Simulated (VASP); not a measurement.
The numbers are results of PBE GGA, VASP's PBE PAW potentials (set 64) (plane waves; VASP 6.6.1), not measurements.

VASP input:

File KPOINTS:
```
Automatic mesh
0
Gamma
8 6 1
0 0 0
```

### POSCAR
```
Sc(100) slab
1.0
  3.3175405450   0.0000000000   0.0000000000
  0.0000000000   5.1593149237   0.0000000000
  0.0000000000   0.0000000000  29.3995431709
Sc
10
Cart
  1.6587702725   2.5796574619   9.4324612323
  0.0000000000   0.0000000000   8.4747711135
  0.0000000000   2.5796574619  12.3055315887
  1.6587702725   0.0000000000  11.3478414699
  1.6587702725   2.5796574619  15.1786313446
  0.0000000000   0.0000000000  14.2209118263
  0.0000000000   2.5796574619  18.0517017010
  1.6587702725   0.0000000000  17.0940115822
  1.6587702725   2.5796574619  20.9247720574
  0.0000000000   0.0000000000  19.9670819386
```

### INCAR
```
LMAXMIX = 4
SYSTEM = Sc(100) slab
ISMEAR = 1   # Methfessel-Paxton
NELM = 100   # most electronic steps
LDIPOL = .TRUE.
ENCUT = 400   # plane-wave cut-off (eV)
PREC = Normal
LCHARG = .FALSE.
IDIPOL = 3
NELMIN = 4
EDIFFG = -0.03   # ionic stop
LWAVE = .TRUE.
SIGMA = 0.1   # width (eV)
EDIFF = 1E-5   # SCF stop (eV)
NSW = 50   # most ionic steps
ISIF = 2   # forces and stress, cell fixed
LREAL = .FALSE.   # projection in real space or not
ALGO = Normal   # blocked Davidson
GGA = PE
DIPOL = 0.5 0.5 0.5
IBRION = 2
LASPH = .TRUE.   # aspherical one-centre terms
```

POTCAR, in this order: Sc_sv (PBE.64 set). Program: vasp_std.

Output

### OSZICAR
```
...
DAV:   7    -0.598932678035E+02   -0.97312E-05   -0.82232E-04  3656   0.233E-01    0.424E-02
DAV:   8    -0.598932937210E+02   -0.25918E-04   -0.17450E-04  3808   0.835E-02    0.171E-02
DAV:   9    -0.598932896328E+02    0.40882E-05   -0.42714E-05  2520   0.548E-02
   3 F= -.59893290E+02 E0= -.59896263E+02  d E =-.747118E-01
       N       E                     dE             d eps       ncg     rms          rms(c)
DAV:   1    -0.593240817164E+02    0.56921E+00   -0.14260E+02  3280   0.148E+02    0.168E+00
DAV:   2    -0.606399295235E+02   -0.13158E+01   -0.10132E+01  4240   0.189E+01    0.477E+00
DAV:   3    -0.598814302094E+02    0.75850E+00   -0.46802E+00  4078   0.929E+00    0.108E+00
DAV:   4    -0.598779682395E+02    0.34620E-02   -0.38429E-01  4190   0.337E+00    0.698E-01
DAV:   5    -0.598696019050E+02    0.83663E-02   -0.91233E-02  3848   0.200E+00    0.311E-01
DAV:   6    -0.598691979507E+02    0.40395E-03   -0.19651E-02  3960   0.824E-01    0.197E-01
DAV:   7    -0.598691123051E+02    0.85646E-04   -0.38628E-03  3928   0.497E-01    0.913E-02
DAV:   8    -0.598693257250E+02   -0.21342E-03   -0.12110E-03  4328   0.204E-01    0.529E-02
DAV:   9    -0.598692985350E+02    0.27190E-04   -0.71166E-04  3672   0.174E-01    0.321E-02
DAV:  10    -0.598692835625E+02    0.14973E-04   -0.18064E-04  3040   0.940E-02    0.125E-02
DAV:  11    -0.598692855973E+02   -0.20348E-05   -0.19828E-05  2232   0.344E-02
   4 F= -.59869286E+02 E0= -.59870084E+02  d E =-.507078E-01
       N       E                     dE             d eps       ncg     rms          rms(c)
DAV:   1    -0.596743167875E+02    0.19497E+00   -0.66227E+01  3280   0.988E+01    0.109E+00
DAV:   2    -0.602294286631E+02   -0.55511E+00   -0.39985E+00  4264   0.121E+01    0.327E+00
DAV:   3    -0.599153667834E+02    0.31406E+00   -0.16640E+00  4230   0.548E+00    0.917E-01
DAV:   4    -0.599036982836E+02    0.11668E-01   -0.18120E-01  3910   0.245E+00    0.445E-01
DAV:   5    -0.599008301060E+02    0.28682E-02   -0.29394E-02  3904   0.112E+00    0.262E-01
DAV:   6    -0.599010787066E+02   -0.24860E-03   -0.37637E-03  4080   0.446E-01    0.133E-01
DAV:   7    -0.599011813068E+02   -0.10260E-03   -0.31996E-03  4000   0.390E-01    0.766E-02
DAV:   8    -0.599010699579E+02    0.11135E-03   -0.94505E-04  3680   0.209E-01    0.323E-02
DAV:   9    -0.599010660400E+02    0.39179E-05   -0.10414E-04  3000   0.666E-02    0.116E-02
DAV:  10    -0.599010705805E+02   -0.45405E-05   -0.11717E-05  2016   0.375E-02
   5 F= -.59901071E+02 E0= -.59903347E+02  d E =-.824928E-01
       N       E                     dE             d eps       ncg     rms          rms(c)
DAV:   1    -0.599007403873E+02    0.32565E-03   -0.11081E-01  3476   0.411E+00    0.433E-02
DAV:   2    -0.599015976221E+02   -0.85723E-03   -0.59924E-03  4152   0.430E-01    0.130E-01
DAV:   3    -0.599011053371E+02    0.49229E-03   -0.24563E-03  3804   0.262E-01    0.295E-02
DAV:   4    -0.599011019063E+02    0.34308E-05   -0.24411E-04  2920   0.889E-02    0.176E-02
DAV:   5    -0.599010956636E+02    0.62427E-05   -0.61801E-05  2718   0.584E-02
   6 F= -.59901096E+02 E0= -.59903312E+02  d E =-.825178E-01
       N       E                     dE             d eps       ncg     rms          rms(c)
DAV:   1    -0.598986674023E+02    0.24345E-02   -0.16942E+00  3256   0.150E+01    0.170E-01
DAV:   2    -0.599064836461E+02   -0.78162E-02   -0.74187E-02  3820   0.155E+00    0.318E-01
DAV:   3    -0.599055312391E+02    0.95241E-03   -0.24566E-02  4128   0.736E-01    0.222E-01
DAV:   4    -0.599041144064E+02    0.14168E-02   -0.82439E-03  3896   0.503E-01    0.617E-02
DAV:   5    -0.599040566208E+02    0.57786E-04   -0.74749E-04  3232   0.175E-01    0.258E-02
DAV:   6    -0.599040736531E+02   -0.17032E-04   -0.11648E-04  2912   0.598E-02    0.187E-02
DAV:   7    -0.599040743663E+02   -0.71315E-06   -0.53104E-05  2664   0.553E-02
   7 F= -.59904074E+02 E0= -.59906188E+02  d E =-.297870E-02
       N       E                     dE             d eps       ncg     rms          rms(c)
DAV:   1    -0.599008394651E+02    0.32342E-02   -0.14873E+00  3254   0.140E+01    0.161E-01
DAV:   2    -0.599078288435E+02   -0.69894E-02   -0.65995E-02  3822   0.145E+00    0.307E-01
DAV:   3    -0.599068480052E+02    0.98084E-03   -0.22449E-02  4112   0.699E-01    0.208E-01
DAV:   4    -0.599056244139E+02    0.12236E-02   -0.72086E-03  3920   0.475E-01    0.602E-02
DAV:   5    -0.599055639449E+02    0.60469E-04   -0.67423E-04  3232   0.169E-01    0.246E-02
DAV:   6    -0.599055803317E+02   -0.16387E-04   -0.12357E-04  2944   0.607E-02    0.192E-02
DAV:   7    -0.599055803534E+02   -0.21633E-07   -0.57604E-05  2744   0.552E-02
   8 F= -.59905580E+02 E0= -.59907607E+02  d E =-.448469E-02
       N       E                     dE             d eps       ncg     rms          rms(c)
DAV:   1    -0.598856036343E+02    0.19977E-01   -0.59466E+00  3248   0.280E+01    0.328E-01
DAV:   2    -0.599145240010E+02   -0.28920E-01   -0.27448E-01  3846   0.298E+00    0.643E-01
DAV:   3    -0.599099771404E+02    0.45469E-02   -0.97303E-02  4112   0.142E+00    0.420E-01
DAV:   4    -0.599049964247E+02    0.49807E-02   -0.29529E-02  3950   0.933E-01    0.122E-01
DAV:   5    -0.599047345138E+02    0.26191E-03   -0.28602E-03  3520   0.344E-01    0.498E-02
DAV:   6    -0.599047969137E+02   -0.62400E-04   -0.54153E-04  3600   0.123E-01    0.401E-02
DAV:   7    -0.599047938126E+02    0.31011E-05   -0.24761E-04  3328   0.109E-01    0.214E-02
DAV:   8    -0.599047925820E+02    0.12306E-05   -0.58964E-05  2728   0.572E-02
   9 F= -.59904793E+02 E0= -.59906667E+02  d E =-.369692E-02
       N       E                     dE             d eps       ncg     rms          rms(c)
DAV:   1    -0.598965491977E+02    0.82446E-02   -0.29116E+00  3248   0.196E+01    0.224E-01
DAV:   2    -0.599106949006E+02   -0.14146E-01   -0.13237E-01  3796   0.199E+00    0.446E-01
DAV:   3    -0.599082024903E+02    0.24924E-02   -0.43792E-02  4000   0.990E-01    0.281E-01
DAV:   4    -0.599059817655E+02    0.22207E-02   -0.13960E-02  3888   0.678E-01    0.853E-02
DAV:   5    -0.599058560131E+02    0.12575E-03   -0.12959E-03  3484   0.229E-01    0.382E-02
DAV:   6    -0.599058843817E+02   -0.28369E-04   -0.25424E-04  3352   0.949E-02    0.310E-02
DAV:   7    -0.599058846638E+02   -0.28217E-06   -0.11152E-04  2910   0.686E-02    0.159E-02
DAV:   8    -0.599058828922E+02    0.17717E-05   -0.43535E-05  2584   0.483E-02
  10 F= -.59905883E+02 E0= -.59907857E+02  d E =-.478723E-02
       N       E                     dE             d eps       ncg     rms          rms(c)
DAV:   1    -0.599046405069E+02    0.12442E-02   -0.74561E-01  3288   0.107E+01    0.107E-01
DAV:   2    -0.599129995588E+02   -0.83591E-02   -0.48379E-02  3944   0.121E+00    0.469E-01
DAV:   3    -0.599068117753E+02    0.61878E-02   -0.25740E-02  3912   0.793E-01    0.517E-02
DAV:   4    -0.599069057942E+02   -0.94019E-04   -0.19471E-03  4120   0.242E-01    0.442E-02
DAV:   5    -0.599068705550E+02    0.35239E-04   -0.31158E-04  3264   0.121E-01    0.189E-02
DAV:   6    -0.599068752759E+02   -0.47209E-05   -0.45438E-05  2672   0.458E-02
  11 F= -.59906875E+02 E0= -.59908775E+02  d E =-.992384E-03
       N       E                     dE             d eps       ncg     rms          rms(c)
DAV:   1    -0.599064783473E+02    0.39221E-03   -0.28745E-01  3312   0.662E+00    0.633E-02
DAV:   2    -0.599092702247E+02   -0.27919E-02   -0.16858E-02  3976   0.726E-01    0.261E-01
DAV:   3    -0.599073310042E+02    0.19392E-02   -0.80875E-03  3872   0.458E-01    0.340E-02
DAV:   4    -0.599073586956E+02   -0.27691E-04   -0.64712E-04  3736   0.138E-01    0.275E-02
DAV:   5    -0.599073471577E+02    0.11538E-04   -0.10716E-04  2968   0.743E-02    0.135E-02
DAV:   6    -0.599073497943E+02   -0.26365E-05   -0.82775E-06  1944   0.291E-02
  12 F= -.59907350E+02 E0= -.59909199E+02  d E =-.146690E-02
```

### OUTCAR
```
------------------------ aborting loop because EDIFF is reached ----------------------------------------
  FORCE on cell =-STRESS in cart. coord.  units (eV):
  Direction    XX          YY          ZZ          XY          YZ          ZX
  --------------------------------------------------------------------------------------
  Total       -0.6592591     -2.0266086     -0.9339847      0.0000000      0.0000000      0.0000000
  in kB       -2.0990262     -6.4525532     -2.9737296      0.0000000      0.0000000      0.0000000
  external PRESSURE =      -3.8417697 kB  Pullay stress =       0.0000000 kB
  volume of cell :      503.21
      direct lattice vectors                 reciprocal lattice vectors
     3.317540545  0.000000000  0.000000000     0.301428117  0.000000000  0.000000000
     0.000000000  5.159314924  0.000000000     0.000000000  0.193824183  0.000000000
     0.000000000  0.000000000 29.399543171     0.000000000  0.000000000  0.034014134
 POSITION                                       TOTAL-FORCE (eV/Angst)
 -----------------------------------------------------------------------------------
      1.65877      2.57966      9.53032         0.000000      0.000000      0.012918
      0.00000      0.00000      8.52357         0.000000      0.000000      0.024450
      0.00000      2.57966     12.28705         0.000000      0.000000      0.023829
      1.65877      0.00000     11.26713         0.000000      0.000000      0.015352
      1.65877      2.57966     15.18287         0.000000      0.000000     -0.014757
      0.00000      0.00000     14.21667         0.000000      0.000000      0.014757
      0.00000      2.57966     18.13242         0.000000      0.000000     -0.015352
      1.65877      0.00000     17.11250         0.000000      0.000000     -0.023829
      1.65877      2.57966     20.87597         0.000000      0.000000     -0.024450
      0.00000      0.00000     19.86922         0.000000      0.000000     -0.012918
 -----------------------------------------------------------------------------------
    total drift:                                0.000000      0.000000      0.000000
  FREE ENERGIE OF THE ION-ELECTRON SYSTEM (eV)
  ---------------------------------------------------
  free  energy   TOTEN  =       -59.9073497943 eV

  energy  without entropy=      -59.9128987449  energy(sigma->0) =      -59.90919944

 reached required accuracy - stopping structural energy minimisation
```
(Selected blocks of OUTCAR.)

**CONTCAR**
```
Sc(100) slab
   1.00000000000000
     3.3175405450000000    0.0000000000000000    0.0000000000000000
     0.0000000000000000    5.1593149237000002    0.0000000000000000
     0.0000000000000000    0.0000000000000000   29.3995431708999995
  Sc
    10
Direct
     0.5000000000000000    0.5000000000000000    0.3241657203246149
     0.0000000000000000    0.0000000000000000    0.2899218636454599
     0.0000000000000000    0.5000000000000000    0.4179332210129825
     0.5000000000000000    0.0000000000000000    0.3832415314660070
     0.5000000000000000    0.5000000000000000    0.5164322797221340
     0.0000000000000000    0.0000000000000000    0.4835677202778660
     0.0000000000000000    0.5000000000000000    0.6167584685339927
     0.5000000000000000    0.0000000000000000    0.5820667789870176
     0.5000000000000000    0.5000000000000000    0.7100781363545401
     0.0000000000000000    0.0000000000000000    0.6758342796753850
```

OUTCAR:
```
 val. band max:        0.0773160487   @ k =   0.3750   0.1667   0.0000

 cond. band min:       0.0871030308   @ k =   0.0000   0.3333   0.0000


 Fermi energy:         0.0821353975

 k-point     1 :       0.0000    0.0000    0.0000
  band No.  band energies     occupation
      1     -49.8142      2.00000
      2     -49.8142      2.00000
      3     -49.3864      2.00000
      4     -49.3862      2.00000
      5     -49.3537      2.00000
      6     -49.3037      2.00000
      7     -49.2443      2.00000
      8     -49.2412      2.00000
      9     -49.1726      2.00000
     10     -49.1724      2.00000
     11     -28.5238      2.00000
     12     -28.5238      2.00000
     13     -28.4769      2.00000
     14     -28.4768      2.00000
     15     -28.3110      2.00000
     16     -28.3110      2.00000
     17     -28.1460      2.00000
     18     -28.1078      2.00000
     19     -28.0909      2.00000
     20     -28.0650      2.00000
     21     -28.0377      2.00000
     22     -28.0097      2.00000
     23     -27.9901      2.00000
     24     -27.9431      2.00000
     25     -27.9276      2.00000
     26     -27.9244      2.00000
     27     -27.9168      2.00000
     28     -27.9117      2.00000
     29     -27.8431      2.00000
     30     -27.8356      2.00000
     31     -27.8275      2.00000
     32     -27.8023      2.00000
     33     -27.7887      2.00000
     34     -27.7865      2.00000
     35     -27.7818      2.00000
     36     -27.7633      2.00000
     37     -27.7058      2.00000
     38     -27.7049      2.00000
     39     -27.6911      2.00000
     40     -27.6881      2.00000
     41      -4.8704      2.00000
     42      -4.4075      2.00000
     43      -3.6916      2.00000
     44      -2.7966      2.00000
     45      -1.9745      2.00000
     46      -1.4071      2.00000
     47      -1.0633      2.00000
     48      -0.9465      2.00000
     49      -0.6584      2.00000
     50      -0.6485      2.00000
     51      -0.4679      2.00000
...
```

The cell is a thin slab with vacuum, built from Sc (hcp): (100) face.
